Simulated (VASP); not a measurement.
# AlC₂H₂F: constrained RPA: how the levels kept from screening move one pair's Coulomb integrals

AlC₂H₂F, molecule in box, 6 atoms in the cell. PBE, constrained RPA for the effective Coulomb interaction; PAW potentials C_GW, Al_GW, F_GW, H_GW (PBE set).

Room added around the molecule (Å): 8; Target states: HOMO and LUMO; Empty bands asked for: 429; Cutoff of the response function (eV): 80.

## Input

INCAR.step1:
```
SYSTEM = AlH2C2F
  ALGO = Normal
  EDIFF = 1E-7
  ENCUT = 490
  GGA = PE
  ISMEAR = -1
  LASPH = .True.
  LCHARG = .False.
  LWAVE = .True.
  NELM = 150
  PREC = Accurate
  SIGMA = 0.02
```

INCAR.step2, as INCAR.step1 but for:
```
- NELM = 150
+ LOPTICS = .True.
+ NBANDS = 439
+ NELM = 40
+ NELMIN = 12
```

INCAR.step3:
```
SYSTEM = AlH2C2F
  ALGO = CRPA
  ENCUT = 490
  ENCUTGW = 80
  GGA = PE
  ISMEAR = -1
  LASPH = .True.
  LCHARG = .False.
  LOCALIZED_BASIS = BLOCH
  LWAVE = .False.
  NBANDS = 440
  NTARGET_STATES = 10 11
  PREC = Accurate
  PRECFOCK = Fast
  SIGMA = 0.02
```

INCAR.step4, as INCAR.step3 but for:
```
+ NCRPA_BANDS = 10 11
```

INCAR.step5 to INCAR.step6 change the same tag again: NCRPA_BANDS = 9 10 11 12, 8 9 10 11 12 13.

KPOINTS:
```
k-points
0
Gamma
  1 1 1
```

POSCAR:
```
AlH2C2F
1.0
   12.9200000000      0.0000000000      0.0000000000
    0.0000000000     10.3100000000      0.0000000000
    0.0000000000      0.0000000000     10.7000000000
C Al F H
2 1 1 2
Direct
    0.6166563400      0.4450097000      0.4157336400
    0.5326780200      0.4618089200      0.4630701000
    0.4028715200      0.4929728400      0.5395747600
    0.3094195100      0.3881134800      0.5130140200
    0.6905804900      0.4297914700      0.3737710300
    0.3792105200      0.6118865200      0.6262289700
```

Commands (each step's output is kept before the next begins):
```
cat potpaw_PBE.64/C_GW/POTCAR potpaw_PBE.64/Al_GW/POTCAR potpaw_PBE.64/F_GW/POTCAR potpaw_PBE.64/H_GW/POTCAR > POTCAR
cp INCAR.step1 INCAR
mpirun -np 4 vasp_std > vasp.out
cp INCAR.step2 INCAR
mpirun -np 4 vasp_std > vasp.out
cp INCAR.step3 INCAR
mpirun -np 4 vasp_std > vasp.out
rm WFULL*.tmp
cp INCAR.step4 INCAR
mpirun -np 4 vasp_std > vasp.out
rm WFULL*.tmp
cp INCAR.step5 INCAR
mpirun -np 4 vasp_std > vasp.out
rm WFULL*.tmp
cp INCAR.step6 INCAR
mpirun -np 4 vasp_std > vasp.out
```

## Result

- Smallest screened Coulomb mean in the table (eV): 6.74
- Largest (eV): 6.83

The same integrals with different levels kept from screening:

| Transitions left out of the screening | Number of target states | Screened Coulomb mean (eV) | Screened exchange between states (eV) | Bare exchange between states (eV) |
|---|---|---|---|---|
| nothing | 2 | 6.74 | 0.09 | 0.11 |
| HOMO and LUMO (bands 10 to 11) | 2 | 6.74 | 0.09 | 0.11 |
| HOMO-1 to LUMO+1 (bands 9 to 12) | 2 | 6.80 | 0.10 | 0.11 |
| HOMO-2 to LUMO+2 (bands 8 to 13) | 2 | 6.83 | 0.10 | 0.11 |

Target levels:

| Band | Energy (eV) | Occupation |
|---|---|---|
| 10 | -7.03 | 1.00 |
| 11 | -2.12 | 0.00 |

Limits: another level lies only 0.14 eV from the targets, so small changes of the settings can swap it in.

VASP 6.6.1 took 308 s on 4 cores (Intel Xeon Platinum 8259CL @ 2.50GHz (Skylake/Cascade Lake)), a shared host.
